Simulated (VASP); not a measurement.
# InBiS3 (R3m) in VASP: notebook

Runs on InBiS3. Level: PBE. Tasks: single point, relaxation of cell and atoms.

All numbers are computed with VASP 6.6.1; they aren't measurements. Logs are shortened: lines on timing, memory, paths and dates and some standing lists are left out, and cuts for length are marked.

### Step 1. The cell of the first run

It takes space group R3m (No. 160, trigonal). Conventional cell: a = 6.267 Å, b = 6.267 Å, c = 12.602 Å, α = 90.00°, β = 90.00°, γ = 120.00°. Within 3.3 Å of In (site symmetry 3m) lie 6 S at 2.46 to 3.22 Å. Bi (site symmetry 3m) has 9 S at 3.19 to 3.43 Å and 3 In at 3.76 Å within 4.2 Å. S (site symmetry m) has 2 S at 1.88 Å and 1 In at 2.46 Å within 2.5 Å.

The cell was built from a structure type or drawn by symmetry, and may not be a known phase.

### Step 2. Single point, PBE

INCAR

```
SYSTEM = InBiS3
ALGO     = Normal         ! electronic algorithm
EDIFF    = 1E-6           ! SCF threshold, eV
ENCUT    = 500            ! plane-wave cutoff, eV
GGA      = PE             ! functional
GGA_COMPAT= .FALSE.      
ISIF     = 2              ! what is computed and relaxed
ISMEAR   = 0              ! smearing method
LASPH    = .TRUE.         ! aspherical terms in the spheres
LCHARG   = .FALSE.        ! write CHGCAR
LREAL    = .FALSE.        ! projectors in reciprocal space
LWAVE    = .FALSE.        ! write WAVECAR
NBANDS   = 31             ! bands
NELM     = 120            ! most SCF steps
PREC     = Accurate       ! precision mode
SIGMA    = 0.1            ! smearing width, eV
```

KPOINTS

```
k-points
0
G
  6 6 6
  0 0 0
```

POSCAR

```
InBiS3
1.0
    3.1336786200      1.8092301900      4.2006262300
   -3.1336786200      1.8092301900      4.2006262300
    0.0000000000     -3.6184603900      4.2006262300
In Bi S
1 1 3
Direct
    0.3330424800      0.3330424800      0.3330424800
    0.9196244500      0.9196244500      0.9196244500
    0.2573663700      0.9577400900      0.2573663700
    0.2573663700      0.2573663700      0.9577400900
    0.9577400900      0.2573663700      0.2573663700
```

Potentials or basis: VASP PAW PBE potentials, release 64 (In_d, Bi_d, S).

Launch:

```console
cat potpaw_PBE.64/In_d/POTCAR potpaw_PBE.64/Bi_d/POTCAR potpaw_PBE.64/S/POTCAR > POTCAR
mpirun -np 1 vasp_std > vasp.out
```

OUTCAR:

```text
SYSTEM = InBiS3
   EDIFF = 1E-6
   ENCUT = 500
   GGA = PE
   ISIF = 2
   ISMEAR = 0
   LASPH = .TRUE.
   LREAL = .FALSE.
   NELM = 120
   PREC = Accurate

 ion  position               nearest neighbor table
   1  0.333  0.333  0.333-   3 2.46   5 2.46   4 2.46   3 3.22   5 3.22   4 3.22   2 3.76   2 3.76
                             2 3.76
   2  0.920  0.920  0.920-   4 3.19   3 3.19   5 3.19   1 3.76   1 3.76   1 3.76
   3  0.257  0.958  0.257-   4 1.88   5 1.88   1 2.46   2 3.19   1 3.22
   4  0.257  0.257  0.958-   3 1.88   5 1.88   1 2.46   2 3.19   1 3.22
   5  0.958  0.257  0.257-   4 1.88   3 1.88   1 2.46   2 3.19   1 3.22

  LATTYP: Found a trigonal (rhomboedric) cell.
 ALAT       =     5.5442327060
 COS(alpha) =     0.3610659930

  Lattice vectors:

 A1 = (   3.1336786200,   1.8092301900,   4.2006262300)
 A2 = (  -3.1336786200,   1.8092301900,   4.2006262300)
 A3 = (   0.0000000000,  -3.6184603900,   4.2006262300)

Analysis of symmetry for initial positions (statically):
=====================================================================
 Subroutine PRICEL returns:
 Original cell was already a primitive cell.

 Routine SETGRP: Setting up the symmetry group for a
 trigonal (rhombohedral) supercell.

 Subroutine GETGRP returns: Found  6 space group operations
 (whereof  6 operations were pure point group operations)
 out of a pool of 12 trial point group operations.

The static configuration has the point symmetry C_3v.

Analysis of symmetry for dynamics (positions and initial velocities):
=====================================================================
 Subroutine PRICEL returns:
 Original cell was already a primitive cell.

 Routine SETGRP: Setting up the symmetry group for a
 trigonal (rhombohedral) supercell.

 Subroutine GETGRP returns: Found  6 space group operations
 (whereof  6 operations were pure point group operations)
 out of a pool of 12 trial point group operations.

The dynamic configuration has the point symmetry C_3v.

 Subroutine INISYM returns: Found  6 space group operations
 (whereof  6 operations are pure point group operations),
 and found     1 'primitive' translations

----------------------------------------------------------------------------------------

                                     Primitive cell

  volume of cell :     142.8939

  direct lattice vectors                    reciprocal lattice vectors
     3.133678620  1.809230190  4.200626230     0.159556885  0.092120211  0.079353248
    -3.133678620  1.809230190  4.200626230    -0.159556885  0.092120211  0.079353248
     0.000000000 -3.618460390  4.200626230     0.000000000 -0.184240421  0.079353247

  length of vectors
     5.544232706  5.544232706  5.544232708     0.200602769  0.200602769  0.200602769

  position of ions in fractional coordinates (direct lattice)
     0.333042480  0.333042480  0.333042480
     0.919624450  0.919624450  0.919624450
     0.257366370  0.957740090  0.257366370
     0.257366370  0.257366370  0.957740090
     0.957740090  0.257366370  0.257366370

  ion indices of the primitive-cell ions
   primitive index   ion index
                 1           1
                 2           2
                 3           3
                 4           4
                 5           5

----------------------------------------------------------------------------------------

 KPOINTS: k-points

Automatic generation of k-mesh.
 Grid dimensions read from file:
 generate k-points for:    6    6    6

 Generating k-lattice:

  Cartesian coordinates                     Fractional coordinates (reciprocal lattice)
     0.026592814  0.015353368  0.013225541     0.166666667  0.000000000  0.000000000
    -0.026592814  0.015353368  0.013225541     0.000000000  0.166666667  0.000000000
     0.000000000 -0.030706737  0.013225541     0.000000000  0.000000000  0.166666667

  Length of vectors
     0.033433795  0.033433795  0.033433795

  Shift w.r.t. Gamma in fractional coordinates (k-lattice)
     0.000000000  0.000000000  0.000000000

 Subroutine IBZKPT returns following result:
 ===========================================

 Found     32 irreducible k-points:

 Following reciprocal coordinates:
            Coordinates               Weight
  0.000000  0.000000  0.000000      1.000000
  0.166667 -0.000000  0.000000      6.000000
  0.333333  0.000000 -0.000000      6.000000
  0.500000  0.000000 -0.000000      3.000000
  0.166667  0.166667  0.000000      6.000000
  0.333333  0.166667 -0.000000     12.000000
[... 16 lines left out ...]
  0.500000  0.500000  0.166667      6.000000
 -0.333333  0.500000  0.166667     12.000000
 [... further k-points ...]
   k-points           NKPTS =     32   k-points in BZ     NKDIM =     32   number of bands    NBANDS=     31
   number of dos      NEDOS =    301   number of ions     NIONS =      5
   total plane-waves  NPLWV =  64000
   dimension x,y,z NGX =    40 NGY =   40 NGZ =   40
   dimension x,y,z NGXF=    80 NGYF=   80 NGZF=   80
   ions per type =               1   1   3
   NGX,Y,Z   is equivalent  to a cutoff of  11.99, 11.99, 11.99 a.u.
   NGXF,Y,Z  is equivalent  to a cutoff of  23.99, 23.99, 23.99 a.u.
 SYSTEM =  InBiS3
   PREC   = accura    normal or accurate (medium, high low for compatibility)
   ISTART =      0    job   : 0-new  1-cont  2-samecut
   ICHARG =      2    charge: 1-file 2-atom 10-const
   ISPIN  =      1    spin polarized calculation?
   LNONCOLLINEAR =      F non collinear calculations
   LSORBIT =      F    spin-orbit coupling
   LASPH  =      T    aspherical Exc in radial PAW
   ENCUT  =  500.0 eV  36.75 Ry    6.06 a.u.  10.11 10.11 10.11*2*pi/ulx,y,z
   NELM   =    120;   NELMIN=  2; NELMDL= -5     # of ELM steps
   EDIFF  = 0.1E-05   stopping-criterion for ELM
   LREAL  =      F    real-space projection
   EDIFFG = 0.1E-04   stopping-criterion for IOM
   NSW    =      0    number of steps for IOM
   IBRION =     -1    ionic relax: 0-MD 1-quasi-New 2-CG
   NFREE  =      0    steps in history (QN), initial steepest desc. (CG)
   ISIF   =      2    stress and relaxation
   ISYM   =      2    0-nonsym 1-usesym 2-fastsym
   POTIM  = 0.5000    time-step for ionic-motion
   TEBEG  =    0.0;   TEEND  =   0.0 temperature during run
   PSTRESS=    0.0 pullay stress
   NELECT =      46.0000    total number of electrons
   NUPDOWN=      -1.0000    fix difference up-down
   EMIN   =  10.00;   EMAX   =-10.00  energy-range for DOS
   EFERMI =   0.00;   METHOD = LEGACY
   ISMEAR =     0;   SIGMA  =   0.10  broadening in eV -4-tet -1-fermi 0-gaus
   EFERMI_NEDOS =   21; number of points for ismear=-14 and -15
   IALGO  =     38    algorithm
   IMIX   =      4    mixing-type and parameters
     AMIX     =   0.40;   BMIX     =  1.00
     AMIX_MAG =   1.60;   BMIX_MAG =  1.00
  volume/ion in A,a.u.               =      28.58       192.86
  Fermi-wavevector in a.u.,A,eV,Ry     =   1.121992  2.120257 17.127899  1.258865
  Thomas-Fermi vector in A             =   2.258649
   LORBIT       =      0    0 simple, 1 ext, 2 COOP (PROOUT), +10 PAW based schemes
   GGA     = PE    functional components
   LHFCALC =     F    Hartree Fock is set to
   AEXX    =    0.0000 exact exchange contribution
   IVDW    =     0    specifies the selected vdW correction
   LEPSILON=     F    determine dielectric tensor
   LRPA    =     F    only Hartree local field effects (RPA)
 non-spin polarized calculation
 Gauss-broadening in eV      SIGMA  =   0.10
  energy-cutoff  :      500.00
  volume of cell :      142.89
 maximum number of plane-waves:      3670
   NGX = 21   NGY = 21   NGZ = 21

 number of electron      45.9999992 magnetization

 Free energy of the ion-electron system (eV)
  ---------------------------------------------------
  ext. energy  EPLUGINS =         0.00000000
  ---------------------------------------------------
  free energy    TOTEN  =       -12.29784959 eV

  energy without entropy =      -12.28332537  energy(sigma->0) =      -12.29058748

 E-fermi :   4.7946     XC(G=0):  -8.6044

 val. band max:        4.7821189512   @ k =   0.3333   0.3333   0.1667
 cond. band min:       4.7975587490   @ k =   0.0000   0.0000   0.0000
 fundamental gap:      0.0154397978
 Fermi energy:         4.7945716556

 k-point     1 :       0.0000    0.0000    0.0000
  band No.  band energies     occupation
      1     -17.6676      2.00000
      2     -17.6312      2.00000
      3     -17.6312      2.00000
      4     -17.5767      2.00000
      5     -17.5767      2.00000
      6     -16.9874      2.00000
[... 23 lines left out ...]
     30       8.6731      0.00000
     31       9.6118      0.00000

 k-point     2 :       0.1667   -0.0000    0.0000
  band No.  band energies     occupation
      1     -17.6693      2.00000
      2     -17.6313      2.00000
      3     -17.6313      2.00000
      4     -17.5774      2.00000
      5     -17.5766      2.00000
      6     -16.9807      2.00000
[... 23 lines left out ...]
     30       8.9974      0.00000
     31      10.1811      0.00000

 k-point     3 :       0.3333    0.0000   -0.0000
  band No.  band energies     occupation
      1     -17.6727      2.00000
      2     -17.6314      2.00000
      3     -17.6314      2.00000
      4     -17.5786      2.00000
      5     -17.5765      2.00000
      6     -16.9672      2.00000
[... 23 lines left out ...]
     30       9.6954      0.00000
     31       9.8187      0.00000

 k-point     4 :       0.5000    0.0000   -0.0000
  band No.  band energies     occupation
      1     -17.6744      2.00000
      2     -17.6315      2.00000
      3     -17.6314      2.00000
      4     -17.5792      2.00000
      5     -17.5764      2.00000
      6     -16.9606      2.00000
[... 635 lines left out ...]
     30       9.5472      0.00000
     31       9.8178      0.00000

 k-point    23 :       0.5000    0.5000    0.1667
  band No.  band energies     occupation
      1     -17.6831      2.00000
      2     -17.6314      2.00000
      3     -17.6297      2.00000
      4     -17.5786      2.00000
      5     -17.5765      2.00000
      6     -16.9418      2.00000
[... 23 lines left out ...]
     30       8.9088      0.00000
     31      10.0970      0.00000

 k-point    24 :      -0.3333    0.5000    0.1667
  band No.  band energies     occupation
      1     -17.6814      2.00000
      2     -17.6317      2.00000
      3     -17.6300      2.00000
      4     -17.5791      2.00000
      5     -17.5764      2.00000
      6     -16.9437      2.00000
[... 23 lines left out ...]
     30       9.3614      0.00000
     31      10.1231      0.00000

 [... further k-points ...]

------------------------ aborting loop because EDIFF is reached ----------------------------------------

  FORCE on cell =-STRESS in cart. coord.  units (eV):
  Direction    XX          YY          ZZ          XY          YZ          ZX
  --------------------------------------------------------------------------------------
  -------------------------------------------------------------------------------------
  Total       16.6773857     16.6773857     14.1355306      0.0000000     -0.0000000      0.0000000
  in kB      186.9928427    186.9928424    158.4926491      0.0000000     -0.0000001      0.0000000
  external PRESSURE =     177.4927781 kB  Pullay stress =       0.0000000 kB

 VOLUME and BASIS-vectors are now :
 -----------------------------------------------------------------------------
  energy-cutoff  :      500.00
  volume of cell :      142.89
      direct lattice vectors                 reciprocal lattice vectors
     3.133678620  1.809230190  4.200626230     0.159556885  0.092120211  0.079353248
    -3.133678620  1.809230190  4.200626230    -0.159556885  0.092120211  0.079353248
     0.000000000 -3.618460390  4.200626230     0.000000000 -0.184240421  0.079353247

 POSITION                                       TOTAL-FORCE (eV/Angst)
 -----------------------------------------------------------------------------------
      0.00000     -0.00000      4.19696        -0.000000     -0.000000      4.967616
      0.00000     -0.00000     11.58900        -0.000000      0.000000     -1.054844
     -2.19475      1.26714      6.18531         8.709472     -5.028416     -1.304257
      0.00000     -2.53427      6.18531        -0.000000     10.056832     -1.304257
      2.19475      1.26714      6.18531        -8.709472     -5.028416     -1.304257
 -----------------------------------------------------------------------------------
    total drift:                               -0.000000      0.000000     -0.000258

  FREE ENERGIE OF THE ION-ELECTRON SYSTEM (eV)
  ---------------------------------------------------
  free  energy   TOTEN  =       -12.2978495936 eV

  energy  without entropy=      -12.2833253735  energy(sigma->0) =      -12.29058748
```

Run time: 2 min. Hardware: 1 thread of AMD EPYC 7R43 (Zen 3), shared host; peak memory 0.28 GiB.

Results:

```yaml
Free_energy: -12.2978 eV
Pressure: 17.7 GPa
Largest_force: 10.141 eV/Å
Band_gap_on_the_k_mesh: zero (bands 23 and 24 overlap by 0.02 eV)
```

Forces on the atoms (eV/Å):
```
In   0.000  0.000  4.968
Bi   0.000  0.000 -1.055
S    8.709 -5.028 -1.304
S    0.000 10.057 -1.304
S   -8.709 -5.028 -1.304
```

Stress tensor (GPa, compression positive):
```
18.70  0.00  0.00
 0.00 18.70  0.00
 0.00  0.00 15.85
```

Levels at points of the mesh, in eV from the Fermi level:
| k point | band 19 | band 20 | band 21 | band 22 | band 23 | band 24 | band 25 | band 26 | band 27 | band 28 |
| --- | --- | --- | --- | --- | --- | --- | --- | --- | --- | --- |
| (0.00, 0.00, 0.00) | -3.61 | -3.61 | -2.85 | 0.00 | 0.00 | 0.04 | 1.28 | 2.81 | 2.81 | 3.37 |
| (0.50, 0.00, 0.00) | -3.87 | -3.61 | -2.02 | -0.63 | -0.19 | 0.31 | 1.41 | 1.64 | 2.90 | 2.96 |
| (0.50, 0.50, 0.00) | -4.03 | -2.53 | -1.96 | -1.25 | -0.11 | 0.32 | 1.26 | 2.21 | 2.99 | 3.59 |
| (0.50, 0.50, 0.50) | -2.64 | -2.64 | -2.23 | -0.55 | -0.55 | 0.01 | 1.40 | 2.43 | 2.43 | 3.39 |

Caveat: the cell stands under pressure; spin-orbit coupling is left out, which moves the levels of the heavy elements; forces of over 1 eV/Å act on the atoms, so gaps and moduli don't describe the material at rest.

(Continued in part 2 of 3.)
